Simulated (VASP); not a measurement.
A convergence study with VASP on Sn (diamond): a few settings are varied, all else stays as given below, so the limit is that of these other settings.

```
Sn
1.0
    0.00000     3.24450     3.24450
    3.24450     0.00000     3.24450
    3.24450     3.24450     0.00000
Sn
2
Direct
  0.00000   0.00000   0.00000
  0.25000   0.25000   0.25000
```

The numbers are results of LDA (Ceperley-Alder, Perdew-Zunger), VASP's LDA PAW potentials (set 64) (plane waves; VASP 6.6.1), not measurements. The last row used: 550 eV cut-off, 14×14×14 Γ-centred mesh, second-order Methfessel-Paxton smearing of 0.40 eV, potentials Sn_d.

| setting | E (eV/atom) | pressure (GPa) | irreducible k-points |
|---|---|---|---|
| ISMEAR = -1, SIGMA = 0.01, 4×4×4 mesh | [?] | 0.35 | 8 |
| ISMEAR = -1, SIGMA = 0.1, 4×4×4 mesh | -4.3727 | 0.32 | 8 |
| ISMEAR = 0, SIGMA = 0.01, 4×4×4 mesh | -4.3714 | 0.35 | 8 |
| ISMEAR = 0, SIGMA = 0.2, 4×4×4 mesh | -4.3728 | 0.32 | 8 |
| ISMEAR = 1, SIGMA = 0.05, 4×4×4 mesh | -4.3716 | 0.35 | 8 |
| ISMEAR = 1, SIGMA = 0.2, 4×4×4 mesh | -4.3725 | 0.35 | 8 |
| ISMEAR = 2, SIGMA = 0.05, 4×4×4 mesh | -4.3716 | 0.35 | 8 |
| ISMEAR = 2, SIGMA = 0.2, 4×4×4 mesh | -4.3723 | 0.37 | 8 |
| ISMEAR = -1, SIGMA = 0.01, 8×8×8 mesh | -4.4664 | -0.34 | 29 |
| ISMEAR = -1, SIGMA = 0.2, 8×8×8 mesh | [?] | [?] | 29 |
| ISMEAR = 0, SIGMA = 0.01, 8×8×8 mesh | -4.4663 | -0.34 | 29 |
| ISMEAR = 0, SIGMA = 0.4, 8×8×8 mesh | -4.4668 | -0.20 | 29 |
| ISMEAR = 1, SIGMA = 0.05, 8×8×8 mesh | -4.4664 | -0.34 | 29 |
| ISMEAR = 1, SIGMA = 0.4, 8×8×8 mesh | -4.4667 | -0.27 | 29 |
| ISMEAR = 2, SIGMA = 0.05, 8×8×8 mesh | -4.4664 | -0.34 | 29 |
| ISMEAR = 2, SIGMA = 0.4, 8×8×8 mesh | -4.4663 | -0.28 | 29 |
| ISMEAR = -1, SIGMA = 0.05, 14×14×14 mesh | -4.4712 | -0.31 | 104 |
| ISMEAR = -1, SIGMA = 0.2, 14×14×14 mesh | -4.4687 | -0.21 | 104 |
| ISMEAR = 0, SIGMA = 0.1, 14×14×14 mesh | -4.4712 | -0.31 | 104 |
| ISMEAR = 0, SIGMA = 0.4, 14×14×14 mesh | -4.4707 | -0.26 | 104 |
| ISMEAR = 1, SIGMA = 0.1, 14×14×14 mesh | -4.4712 | -0.31 | 104 |
| ISMEAR = 1, SIGMA = 0.4, 14×14×14 mesh | -4.4717 | -0.33 | 104 |
| ISMEAR = 2, SIGMA = 0.1, 14×14×14 mesh | -4.4712 | -0.31 | 104 |
| ISMEAR = 2, SIGMA = 0.4, 14×14×14 mesh | -4.4715 | -0.33 | 104 |

Task: Fill in the missing entries.

Result: 
- ISMEAR = -1, SIGMA = 0.2, 8×8×8 mesh, E (eV/atom): -4.4656
- ISMEAR = -1, SIGMA = 0.2, 8×8×8 mesh, pressure (GPa): -0.16
- ISMEAR = -1, SIGMA = 0.01, 4×4×4 mesh, E (eV/atom): -4.3715

Left out are rungs that failed or repeat a setting and relaxations that didn't move; long series are thinned to 24 rows.

The compound is Sn in the diamond structure, grey tin, stable below 13 °C. The cell was not relaxed at this level.
